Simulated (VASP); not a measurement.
These are PBE GGA, VASP's PBE PAW potentials (set 64) (plane waves; VASP 6.6.1) values and carry that method's errors.

VASP input:

File KPOINTS:
```
K-points
0
G
  8 8 8
0 0 0
```

**POSCAR**
```
PbSe
6.2126710
  0.0000000000   0.4999999794   0.4999999794
  0.4999999794   0.0000000000   0.4999999794
  0.4999999794   0.4999999794   0.0000000000
Pb Se
1 1
Cart
  0.0000000000   0.0000000000   0.0000000000
  0.4999999794   0.4999999794   0.5040240135
```

### INCAR
```
SYSTEM = PbSe
PREC = Accurate
ENCUT = 480
EDIFF = 1E-7
NELM = 100
ALGO = Normal
LREAL = .FALSE.
LASPH = .TRUE.
ISMEAR = 0
SIGMA = 0.05
GGA = PE
LMAXMIX = 4
LWAVE = .FALSE.
LCHARG = .FALSE.
ISIF = 2
```

POTCAR, in this order: Pb_d Se (PBE.64 set). Program: vasp_std.

The run wrote:

OUTCAR:
```
 ion  position               nearest neighbor table
   1  0.000  0.000  0.000-   2 3.08   2 3.11   2 3.11   2 3.11   2 3.11   2 3.13
   2  0.504  0.504  0.496-   1 3.08   1 3.11   1 3.11   1 3.11   1 3.11   1 3.13
  LATTYP: Found a face centered cubic cell.
 ALAT       =     6.2126707442
 Subroutine PRICEL returns:
 Original cell was already a primitive cell.
 Subroutine GETGRP returns: Found  8 space group operations
The static configuration has the point symmetry C_4v.
The dynamic configuration has the point symmetry C_4v.
 Subroutine INISYM returns: Found  8 space group operations
 Subroutine IBZKPT returns following result:
 Found     59 irreducible k-points:

 Following reciprocal coordinates:
            Coordinates               Weight
  0.000000  0.000000  0.000000      1.000000
  0.125000  0.000000  0.000000      8.000000
  0.250000  0.000000  0.000000      8.000000
  0.375000  0.000000  0.000000      8.000000
  0.500000  0.000000  0.000000      4.000000
  0.125000  0.125000  0.000000      2.000000
  0.000000  0.125000  0.125000      4.000000
  0.250000  0.125000  0.000000      8.000000
  0.000000  0.250000  0.125000     16.000000
...
```

### OSZICAR
```
       N       E                     dE             d eps       ncg     rms          rms(c)
DAV:   1     0.152621609737E+03    0.15262E+03   -0.92306E+03  1660   0.136E+03
DAV:   2     0.355245994446E+01   -0.14907E+03   -0.14593E+03  1754   0.337E+02
DAV:   3    -0.824768728430E+01   -0.11800E+02   -0.11643E+02  2174   0.999E+01
DAV:   4    -0.850927969553E+01   -0.26159E+00   -0.26150E+00  1768   0.187E+01
DAV:   5    -0.851837094433E+01   -0.90912E-02   -0.90912E-02  2236   0.331E+00    0.271E+00
DAV:   6    -0.819948339510E+01    0.31889E+00   -0.87051E-01  2378   0.709E+00    0.148E+00
DAV:   7    -0.819547836808E+01    0.40050E-02   -0.13242E-01  1832   0.199E+00    0.839E-01
DAV:   8    -0.819916169435E+01   -0.36833E-02   -0.14891E-02  1802   0.156E+00    0.173E-01
DAV:   9    -0.819864871097E+01    0.51298E-03   -0.27964E-03  2476   0.583E-01    0.623E-02
DAV:  10    -0.819874616214E+01   -0.97451E-04   -0.24265E-04  1796   0.124E-01    0.207E-02
DAV:  11    -0.819875286153E+01   -0.66994E-05   -0.69912E-05  2028   0.959E-02    0.543E-03
DAV:  12    -0.819875319905E+01   -0.33752E-06   -0.41829E-06  2102   0.166E-02    0.208E-03
DAV:  13    -0.819875322465E+01   -0.25601E-07   -0.42979E-07  1778   0.490E-03
   1 F= -.81987532E+01 E0= -.81987532E+01  d E =-.457575E-11
```

OUTCAR:
```
------------------------ aborting loop because EDIFF is reached ----------------------------------------
  FORCE on cell =-STRESS in cart. coord.  units (eV):
  Direction    XX          YY          ZZ          XY          YZ          ZX
  --------------------------------------------------------------------------------------
  Total        0.0385914      0.0385914      0.0467483      0.0000000      0.0000000      0.0000000
  in kB        1.0313980      1.0313980      1.2493984      0.0000000      0.0000000      0.0000000
  external PRESSURE =       1.1040648 kB  Pullay stress =       0.0000000 kB
  volume of cell :       59.95
      direct lattice vectors                 reciprocal lattice vectors
     0.000000000  3.106335372  3.106335372    -0.160961371  0.160961371  0.160961371
     3.106335372  0.000000000  3.106335372     0.160961371 -0.160961371  0.160961371
     3.106335372  3.106335372  0.000000000     0.160961371  0.160961371 -0.160961371
 POSITION                                       TOTAL-FORCE (eV/Angst)
 -----------------------------------------------------------------------------------
      0.00000      0.00000      0.00000         0.000000      0.000000      0.004482
      3.10634      3.10634      3.13134         0.000000      0.000000     -0.004482
 -----------------------------------------------------------------------------------
    total drift:                                0.000000      0.000000      0.000121
  FREE ENERGIE OF THE ION-ELECTRON SYSTEM (eV)
  ---------------------------------------------------
  free  energy   TOTEN  =        -8.1987532247 eV

  energy  without entropy=       -8.1987532246  energy(sigma->0) =       -8.19875322
```
(Selected blocks of OUTCAR.)

The compound is PbSe in the rock salt structure. This cell was strained or had an atom moved on purpose.
